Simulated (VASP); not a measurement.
# Ca2TlBi (a cell with a defect) in VASP: density of states with PBE

Aim: the density of states of Ca2TlBi (a cell with a defect) with PBE.

Everything below comes from runs of VASP 6.6.1. Logs are shortened: lines on timing, memory, paths and dates and some standing lists are left out, and cuts for length are marked.

## (1) Starting point

The cell holds a defect, 4 atoms: a = 7.720 Å, b = 3.847 Å, c = 3.859 Å, α = 89.92°, β = 90.04°, γ = 89.89°.

The cell was built by a generator and needn't be a form met in nature.

## (2) Density of states, PBE

POSCAR reads:

```
Ca2TlBi
1.0
    7.7204650000      0.0073370000     -0.0025090000
    0.0036680000      3.8470870000      0.0027770000
   -0.0012540000      0.0027770000      3.8593270000
Bi Tl Ca
1 1 2
Direct
    0.0051960000      0.9627570000      0.9671900000
    0.4952690000      0.9962530000      0.9929330000
    0.2505870000      0.4833340000      0.5080630000
    0.7505600000      0.4984170000      0.5311810000
```

INCAR.step1 reads:

```
PREC = Accurate ; ENCUT = 520
EDIFF = 1E-6 ; ISMEAR = -1
SIGMA = 0.1 ; LREAL = F
LASPH = T ; NELM = 100
ALGO = Fast ; ISIF = 2
LWAVE = F ; LCHARG = T
GGA = PE ; NBANDS = 32
```

KPOINTS.step1 reads:

```
Automatic mesh
0
Gamma
  3 5 5
  0.5 0 0.5
```

INCAR.step2 reads:

```
PREC = Accurate ; ENCUT = 520
EDIFF = 1E-6 ; ISMEAR = -5
SIGMA = 0.1 ; LREAL = F
LASPH = T ; NELM = 100
ALGO = Fast ; ISIF = 2
LWAVE = F ; LCHARG = F
GGA = PE ; LORBIT = 11
NEDOS = 2001 ; ICHARG = 11
```

KPOINTS.step2 reads:

```
regular mesh
0
Gamma
  5 8 8
```

Potentials or basis: VASP PAW PBE potentials, release 64 (Bi_d, Tl_d, Ca_sv).

Started as:

```console
> cat potpaw_PBE.64/Bi_d/POTCAR potpaw_PBE.64/Tl_d/POTCAR potpaw_PBE.64/Ca_sv/POTCAR > POTCAR
> cp INCAR.step1 INCAR
> cp KPOINTS.step1 KPOINTS
> mpirun -np 1 vasp_std > vasp.out
> cp INCAR.step2 INCAR
> cp KPOINTS.step2 KPOINTS
> mpirun -np 1 vasp_std > vasp.out
```

OUTCAR:

```text
PREC = Accurate
   ENCUT = 520
   EDIFF = 1E-6
   ISMEAR = -5
   LREAL = F
   LASPH = T
   NELM = 100
   ISIF = 2
   GGA = PE
   LORBIT = 11
   ICHARG = 11

 ion  position               nearest neighbor table
   1  0.005  0.963  0.967-   4 3.15   3 3.18   3 3.28   4 3.30   3 3.36   4 3.44   3 3.46   2 3.79
                             2 3.94
   2  0.495  0.996  0.993-   3 3.25   4 3.28   4 3.29   3 3.31   3 3.32   3 3.38   4 3.44   4 3.46
                             1 3.79   1 3.94
   3  0.251  0.483  0.508-   1 3.18   2 3.25   1 3.28   2 3.31   2 3.32   1 3.36   2 3.38   1 3.46

   4  0.751  0.498  0.531-   1 3.15   2 3.28   2 3.29   1 3.30   1 3.44   2 3.44   2 3.46

  LATTYP: Found a triclinic cell.
 ALAT       =     3.8470897509
 B/A-ratio  =     2.2438852918
 C/A-ratio  =     1.0031812234
 COS(alpha) =     0.0000615924
 COS(beta)  =     0.0014410891
 COS(gamma) =     0.4473580258

  Lattice vectors:

 A1 = (  -0.0036680000,  -3.8470870000,  -0.0027770000)
 A2 = (  -7.7241330000,  -3.8544240000,  -0.0002680000)
 A3 = (   0.0012540000,  -0.0027770000,  -3.8593270000)

Analysis of symmetry for initial positions (statically):
=====================================================================
 Subroutine PRICEL returns:
 Original cell was already a primitive cell.

 Routine SETGRP: Setting up the symmetry group for a
 triclinic supercell.

 Subroutine GETGRP returns: Found  1 space group operations
 (whereof  1 operations were pure point group operations)
 out of a pool of  2 trial point group operations.

The static configuration has the point symmetry C_1 .

Analysis of symmetry for dynamics (positions and initial velocities):
=====================================================================
 Subroutine PRICEL returns:
 Original cell was already a primitive cell.

 Routine SETGRP: Setting up the symmetry group for a
 triclinic supercell.

 Subroutine GETGRP returns: Found  1 space group operations
 (whereof  1 operations were pure point group operations)
 out of a pool of  2 trial point group operations.

The dynamic configuration has the point symmetry C_1 .

 Subroutine INISYM returns: Found  1 space group operations
 (whereof  1 operations are pure point group operations),
 and found     1 'primitive' translations

----------------------------------------------------------------------------------------
[... 108 lines left out ...]
   TEBEG  =    0.0;   TEEND  =   0.0 temperature during run
   PSTRESS=    0.0 pullay stress
   NELECT =      48.0000    total number of electrons
   NUPDOWN=      -1.0000    fix difference up-down
   EMIN   =  10.00;   EMAX   =-10.00  energy-range for DOS
   EFERMI =   0.00;   METHOD = LEGACY
   ISMEAR =    -5;   SIGMA  =   0.10  broadening in eV -4-tet -1-fermi 0-gaus
   EFERMI_NEDOS =   21; number of points for ismear=-14 and -15
   IALGO  =     68    algorithm
   IMIX   =      4    mixing-type and parameters
     AMIX     =   0.40;   BMIX     =  1.00
     AMIX_MAG =   1.60;   BMIX_MAG =  1.00
  volume/ion in A,a.u.               =      28.66       193.39
  Fermi-wavevector in a.u.,A,eV,Ry     =   1.224785  2.314508 20.410069  1.500098
  Thomas-Fermi vector in A             =   2.359847
   LORBIT       =     11    0 simple, 1 ext, 2 COOP (PROOUT), +10 PAW based schemes
   GGA     = PE    functional components
   LHFCALC =     F    Hartree Fock is set to
   AEXX    =    0.0000 exact exchange contribution
   IVDW    =     0    specifies the selected vdW correction
   LEPSILON=     F    determine dielectric tensor
   LRPA    =     F    only Hartree local field effects (RPA)
 non-spin polarized calculation
 RMM-DIIS sequential band-by-band and
 Fermi weights with tetrahedron method with Bloechl corrections
  energy-cutoff  :      520.00
  volume of cell :      114.63
 maximum number of plane-waves:      3108
 NGX is ok and might be reduce to    60

 number of electron      48.0000008 magnetization

 Free energy of the ion-electron system (eV)
  ---------------------------------------------------
  ext. energy  EPLUGINS =         0.00000000
  ---------------------------------------------------
  free energy    TOTEN  =       -12.11288644 eV

  energy without entropy =      -12.11288644  energy(sigma->0) =      -12.11288644

 E-fermi :   5.7427     XC(G=0):  -9.6934

 val. band max:        5.9248390895   @ k =   0.4000   0.0000  -0.0000
 cond. band min:       5.6478805277   @ k =   0.4000  -0.2500   0.2500
 fundamental gap:     -0.2769585617
 Fermi energy:         5.7426823641

 k-point     1 :       0.0000    0.0000    0.0000
  band No.  band energies     occupation
      1     -35.8176      2.00000
      2     -35.7259      2.00000
      3     -16.9017      2.00000
      4     -16.8714      2.00000
      5     -16.8445      2.00000
      6     -16.7801      2.00000
[... 733 lines left out ...]
     27       7.5300      0.00000
     28       7.9307      0.00000

 [... further k-points ...]

------------------------ aborting loop because EDIFF is reached ----------------------------------------

  FORCE on cell =-STRESS in cart. coord.  units (eV):
  Direction    XX          YY          ZZ          XY          YZ          ZX
  --------------------------------------------------------------------------------------
  -------------------------------------------------------------------------------------
  Total        1.4771372      2.2099562      3.6362142     -0.0897980      0.1957890     -0.0636159
  in kB       20.6464334     30.8892854     50.8245636     -1.2551359      2.7366074     -0.8891802
  external PRESSURE =      34.1200941 kB  Pullay stress =       0.0000000 kB

 VOLUME and BASIS-vectors are now :
 -----------------------------------------------------------------------------
  energy-cutoff  :      520.00
  volume of cell :      114.63
      direct lattice vectors                 reciprocal lattice vectors
     7.720465000  0.007337000 -0.002509000     0.129526008 -0.000123527  0.000042175
     0.003668000  3.847087000  0.002777000    -0.000247087  0.259937305 -0.000187120
    -0.001254000  0.002777000  3.859327000     0.000084384 -0.000187120  0.259112696

 POSITION                                       TOTAL-FORCE (eV/Angst)
 -----------------------------------------------------------------------------------
      0.04243      3.70653      3.73536        -0.082484      0.297591      0.519473
      3.82612      3.83906      3.83358         0.118508     -0.062891      0.207487
      1.93578      1.86268      1.96149        -0.108095     -0.056224     -0.298600
      5.79583      1.92444      2.04950         0.072071     -0.178476     -0.428360
 -----------------------------------------------------------------------------------
    total drift:                               -0.001432     -0.004918      0.019496

  FREE ENERGIE OF THE ION-ELECTRON SYSTEM (eV)
  ---------------------------------------------------
  free  energy   TOTEN  =       -12.1128864351 eV

  energy  without entropy=      -12.1128864351  energy(sigma->0) =      -12.11288644

 total charge

# of ion       s       p       d       tot
------------------------------------------
    1        1.476   1.598   9.891  12.965
    2        1.117   0.578   9.597  11.293
    3        2.051   5.845   0.262   8.158
    4        2.050   5.843   0.254   8.148
--------------------------------------------------
tot          6.694  13.864  20.005  40.563
```

Wall time 13 min (1 thread of AMD EPYC 9R45 (Zen 5), shared host); peak memory 0.6 GiB.

What came out:

- Valence electrons inside the program's atomic spheres: Bi 12.96; Tl 11.29; Ca 8.16, 8.15

Levels at points of the mesh, in eV from the Fermi level:
| k point | band 22 | band 23 | band 24 | band 25 | band 26 | band 27 |
| --- | --- | --- | --- | --- | --- | --- |
| (0.00, 0.00, 0.00) | 0.14 | 0.22 | 1.03 | 1.08 | 1.40 | 1.68 |
| (0.00, 0.50, 0.00) | -2.52 | -2.05 | 0.43 | 0.62 | 1.10 | 1.42 |
| (0.00, 0.00, 0.50) | -2.56 | -1.98 | 0.48 | 0.58 | 1.08 | 1.42 |
| (0.00, 0.50, 0.50) | -3.07 | -2.44 | -1.46 | -1.35 | 0.48 | 2.51 |

States per cell in windows of 1 eV (zero at the Fermi level; states under -8 eV left out):
```
from (eV)  total  Bi1_p  Ca4_d  Ca3_d  Tl2_s  Tl2_p  Ca3_p
     -8.0   0.55   0.00   0.00   0.00   0.26   0.00   0.00
     -7.0   1.13   0.01   0.01   0.01   0.58   0.01   0.01
     -6.0   0.32   0.00   0.00   0.00   0.18   0.00   0.00
     -5.0   0.09   0.02   0.00   0.00   0.00   0.00   0.00
     -4.0   1.53   0.39   0.02   0.02   0.01   0.03   0.01
     -3.0   2.16   0.50   0.05   0.05   0.03   0.11   0.02
     -2.0   2.16   0.36   0.07   0.08   0.02   0.21   0.02
     -1.0   2.04   0.30   0.11   0.11   0.03   0.21   0.02
      0.0   2.39   0.29   0.20   0.20   0.03   0.23   0.02
      1.0   4.30   0.11   0.76   0.73   0.03   0.21   0.03
      2.0   1.33   0.02   0.26   0.25   0.00   0.08   0.01
      3.0   0.00   0.00   0.00   0.00   0.00   0.00   0.00
      4.0   0.00   0.00   0.00   0.00   0.00   0.00   0.00
```

Caveat: spin-orbit coupling is left out, which moves the levels of the heavy elements; tetrahedron occupations give inexact forces and stress in metals.
